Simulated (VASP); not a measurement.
Consider the following.

```yaml
crystal:
  lattice:
    - [2.23164, -3.84579, 0.00000]
    - [2.23164, 3.84579, 0.00000]
    - [0.00000, 0.00000, 5.08093]
  atoms:
    - { symbol: Se, position: [0.00000, 0.22500, 0.66667] }
    - { symbol: Se, position: [0.77500, 0.77500, 0.00000] }
    - { symbol: Se, position: [0.24599, 0.02099, 0.33333] }
```

The numbers are results of PBE GGA, VASP's PBE PAW potentials (set 64) (plane waves; VASP), not measurements. Run with 400 eV cut-off, 5×5×4 Γ-centred mesh, Gaussian smearing of 0.050 eV, potentials Se.

### Question
Which forces act on the atoms, in eV/Å?

### Answer

```
atom      Fx      Fy      Fz
----  ------  ------  ------
Se1   -0.034  -0.186   0.008
Se2    0.473  -0.080   0.078
Se3   -0.440   0.266  -0.086
```

### Question
Give the stress tensor in GPa (positive for a compressed cell).

### Answer

```
-1.58   0.47  -0.42
 0.47  -0.89   0.28
-0.42   0.28  -1.56
```
The pressure is its mean diagonal, -1.35 GPa.

The compound is Se in the trig structure. The cell was not relaxed at this level, atoms are displaced from their ideal sites.
